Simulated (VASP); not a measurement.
```xyz
4
Lattice="0.0000 2.8137 2.8137 2.8137 0.0000 2.8137 2.8137 2.8137 0.0000" Properties=species:S:1:pos:R:3 pbc="T T T"
Fe     4.2205     4.2205     4.2205
Fe     1.4068     1.4068     1.4068
Fe     2.8137     2.8137     2.8137
Si     0.0000     0.0000     0.0000
```

Computed with PBEsol GGA, VASP's PBE PAW potentials (set 64) (plane waves; VASP). Numerical set-up: 300 eV cut-off, 7×7×7 Γ-centred mesh, Fermi-Dirac smearing of 0.050 eV, potentials Fe Si.

At this cut-off the stress carries a Pulay error, which pulls relaxed volumes low. Energy and stress use the plane-wave basis of the starting cell. The run has a spin-polarised start.

The ions, cell shape and volume are relaxed. Which structure does the run end with?

```xyz
4
Lattice="0.0000 2.7662 2.7662 2.7662 0.0000 2.7662 2.7662 2.7662 0.0000" Properties=species:S:1:pos:R:3 pbc="T T T"
Fe     4.1492     4.1492     4.1492
Fe     1.3831     1.3831     1.3831
Fe     2.7662     2.7662     2.7662
Si     0.0000     0.0000     0.0000
```
Space group Fm-3m (225), at a tolerance of 0.03 Å. The cell ends with 4.84 μB, on the sites 1.21 1.21 2.45 -0.04 μB.

How do energy and volume change from the first to the last step?

The energy (σ→0) changes by -19.2 meV/atom and the volume by -5.0 %, in 3 ionic steps.

| step | E(σ→0) (eV) | max force (eV/Å) | pressure (GPa) | volume (Å³) |
|---|---|---|---|---|
| 1 | -34.0224 | 0.000 | -11.16 | 44.55 |
| 2 | -33.9723 | 0.000 | 16.22 | 39.73 |
| 3 | -34.0991 | 0.000 | 0.02 | 42.33 |

The structure comes from a computed database's Fe3Si entry; how it stands against other phases isn't given here. This run relaxes it. Symmetry was kept, so distortions that lower it aren't found. The run is one of a series of settings (EDIFFG = -0.01, IBRION = 2, ISIF = 3, NSW = 50 against the base run), some of them coarse on purpose.
